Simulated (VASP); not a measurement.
Consider the following.

```xyz
63
Lattice="10.9371 0.0000 0.0000 0.0000 10.9371 0.0000 0.0000 0.0000 10.9371" Properties=species:S:1:pos:R:3 pbc="T T T"
Si     5.4685     0.0000     0.0000
Si     6.8357     1.3671     1.3671
Si     8.2028     2.7343     0.0000
Si     9.5699     4.1014     1.3671
Si     8.2028     0.0000     2.7343
Si     9.5699     1.3671     4.1014
Si     0.0000     0.0000     0.0000
Si     1.3671     1.3671     1.3671
Si     2.7343     2.7343     0.0000
Si     4.1014     4.1014     1.3671
Si     5.4685     5.4685     0.0000
Si     6.8357     6.8357     1.3671
Si     8.2028     8.2028     0.0000
Si     9.5699     9.5699     1.3671
Si     2.7343     0.0000     2.7343
Si     4.1014     1.3671     4.1014
Si     5.4600     2.7005     2.7037
Si     8.1723     5.5040     2.7533
Si     9.5699     6.8357     4.1014
Si     5.4685     0.0000     5.4685
Si     6.8357     1.3671     6.8357
Si     8.1599     2.7094     5.4211
Si     9.5699     4.1014     6.8357
Si     8.2028     0.0000     8.2028
Si     9.5699     1.3671     9.5699
Si     0.0000     5.4685     0.0000
Si     1.3671     6.8357     1.3671
Si     2.7343     8.2028     0.0000
Si     4.1014     9.5699     1.3671
Si     0.0000     2.7343     2.7343
Si     1.3671     4.1014     4.1014
Si     2.7343     5.4685     2.7343
Si     4.1014     6.8357     4.1014
Si     5.4685     8.2028     2.7343
Si     6.8357     9.5699     4.1014
Si     0.0000     0.0000     5.4685
Si     1.3671     1.3671     6.8357
Si     2.7343     2.7343     5.4685
Si     4.1014     4.1014     6.8357
Si     6.8357     6.8357     6.8357
Si     8.2028     8.2028     5.4685
Si     9.5699     9.5699     6.8357
Si     2.7343     0.0000     8.2028
Si     4.1014     1.3671     9.5699
Si     5.4685     2.7343     8.2028
Si     6.8357     4.1014     9.5699
Si     8.2028     5.4685     8.2028
Si     9.5699     6.8357     9.5699
Si     0.0000     8.2028     2.7343
Si     1.3671     9.5699     4.1014
Si     0.0000     5.4685     5.4685
Si     1.3671     6.8357     6.8357
Si     2.7343     8.2028     5.4685
Si     4.1014     9.5699     6.8357
Si     0.0000     2.7343     8.2028
Si     1.3671     4.1014     9.5699
Si     2.7343     5.4685     8.2028
Si     4.1014     6.8357     9.5699
Si     5.4685     8.2028     8.2028
Si     6.8357     9.5699     9.5699
Si     0.0000     8.2028     8.2028
Si     1.3671     9.5699     9.5699
Sb     5.4402     5.4814     5.4334
```
Cell charge -1.

Computed with PBE GGA, VASP's PBE PAW potentials (set 64) (plane waves; VASP). Numerical set-up: PREC = Normal, LREAL = Auto, ISYM = 0, NELECT = 254.0, EDIFF = 1E-5, 400 eV cut-off, 1×1×1 Γ-centred mesh, Gaussian smearing of 0.050 eV, potentials Si Sb.

The cell is charged, with a uniform compensating background. The supercell is sampled at Γ alone, which is coarse: total energies, pressure and levels can be off, energies of defects by several tenths of an eV.

Q: The ions are relaxed. What does this cell relax into?

A: 
```xyz
63
Lattice="10.9371 0.0000 0.0000 0.0000 10.9371 0.0000 0.0000 0.0000 10.9371" Properties=species:S:1:pos:R:3 pbc="T T T"
Si     5.4862    10.9200    10.9190
Si     6.8104     1.3771     1.3750
Si     8.1894     2.7462     0.0216
Si     9.5551     4.1248     1.3790
Si     8.1898     0.0234     2.7443
Si     9.5550     1.3804     4.1239
Si    10.9359    10.9355    10.9339
Si     1.3465     1.3782     1.3777
Si     2.7350     2.7361     0.0167
Si     4.1036     4.1173     1.3856
Si     5.4666     5.4686     0.0076
Si     6.8172     6.8327     1.3846
Si     8.1990     8.2005     0.0156
Si     9.5567     9.5877     1.3791
Si     2.7350     0.0165     2.7350
Si     4.1018     1.3873     4.1164
Si     5.4505     2.7299     2.7285
Si     8.2018     5.4866     2.7323
Si     9.5497     6.8334     4.1169
Si     5.4669     0.0101     5.4677
Si     6.8170     1.3862     6.8327
Si     8.2018     2.7340     5.4857
Si     9.5503     4.1167     6.8327
Si     8.1989     0.0162     8.1994
Si     9.5560     1.3792     9.5871
Si     0.0125     5.4474    10.9214
Si     1.3388     6.8353     1.3594
Si     2.7281     8.2076     0.0056
Si     4.0990     9.5964     1.3616
Si    10.9122     2.7459     2.7448
Si     1.3518     4.1068     4.1046
Si     2.7098     5.4764     2.7288
Si     4.0695     6.8657     4.0448
Si     5.4591     8.2257     2.7289
Si     6.8288     9.5841     4.1042
Si     0.0126    10.9224     5.4457
Si     1.3383     1.3617     6.8338
Si     2.7096     2.7314     5.4755
Si     4.0702     4.0480     6.8644
Si     6.8894     6.8612     6.8595
Si     8.2057     8.2273     5.4742
Si     9.5732     9.5979     6.8348
Si     2.7277     0.0084     8.2061
Si     4.0985     1.3621     9.5960
Si     5.4586     2.7304     8.2254
Si     6.8295     4.1063     9.5824
Si     8.2065     5.4760     8.2248
Si     9.5741     6.8367     9.5962
Si    10.9203     8.1992     2.7343
Si     1.3777     9.5581     4.0927
Si    10.9264     5.4682     5.4683
Si     1.3540     6.8385     6.8356
Si     2.7412     8.1961     5.4775
Si     4.0988     9.5817     6.8362
Si    10.9195     2.7344     8.1997
Si     1.3775     4.0936     9.5573
Si     2.7390     5.4797     8.1943
Si     4.0986     6.8370     9.5792
Si     5.4569     8.1931     8.1911
Si     6.8404     9.5557     9.5548
Si    10.9271     8.2082     8.2063
Si     1.3640     9.5715     9.5698
Sb     5.7941     5.1369     5.1355
```
Cell charge -1.

Q: How much energy does the relaxation gain?

A: The energy (σ→0) changes by -18.5 meV/atom, in 26 ionic steps.

| step | E(σ→0) (eV) | max force (eV/Å) | pressure (GPa) | volume (Å³) |
|---|---|---|---|---|
| 1 | -323.7463 | 3.283 | 2.39 | 1308.29 |
| 2 | -324.6328 | 1.291 | 2.07 | 1308.29 |
| 3 | -324.6628 | 0.950 | 2.01 | 1308.29 |
| 4 | -324.7729 | 0.606 | 1.95 | 1308.29 |
| 5 | -324.7871 | 0.446 | 1.91 | 1308.29 |
| 6 | -324.8261 | 0.314 | 1.86 | 1308.29 |
| 7 | -324.8380 | 0.240 | 1.84 | 1308.29 |
| 8 | -324.8387 | 0.240 | 1.82 | 1308.29 |
| 9 | -324.8692 | 0.137 | 1.79 | 1308.29 |
| 10 | -324.8780 | 0.102 | 1.77 | 1308.29 |
| 11 | -324.8785 | 0.120 | 1.76 | 1308.29 |
| 12 | -324.8923 | 0.087 | 1.73 | 1308.29 |
| 13 | -324.8942 | 0.105 | 1.71 | 1308.29 |
| 14 | -324.9002 | 0.068 | 1.69 | 1308.29 |
| 15 | -324.9003 | 0.061 | 1.69 | 1308.29 |
| 16 | -324.9037 | 0.052 | 1.69 | 1308.29 |
| 17 | -324.9043 | 0.058 | 1.69 | 1308.29 |
| 18 | -324.9072 | 0.050 | 1.69 | 1308.29 |
| 19 | -324.9074 | 0.052 | 1.69 | 1308.29 |
| 20 | -324.9096 | 0.046 | 1.70 | 1308.29 |
| 21 | -324.9104 | 0.051 | 1.71 | 1308.29 |
| 22 | -324.9102 | 0.084 | 1.71 | 1308.29 |
| 23 | -324.9106 | 0.057 | 1.71 | 1308.29 |
| 24 | -324.9125 | 0.031 | 1.71 | 1308.29 |
| 25 | -324.9126 | 0.034 | 1.72 | 1308.29 |
| 26 | -324.9138 | 0.026 | 1.72 | 1308.29 |

The cell is a supercell with a defect, built from Si (diamond): Sb_Si-vac_Si, charge -1. The run is not spin-polarised, so no state with unpaired spins was tried. The relaxed cell stays nearly threefold symmetric about the Sb–vacancy axis, with defect levels partly filled through the smearing (entropy term -0.06 eV). A Jahn–Teller distorted or spin-polarised state may therefore lie lower.
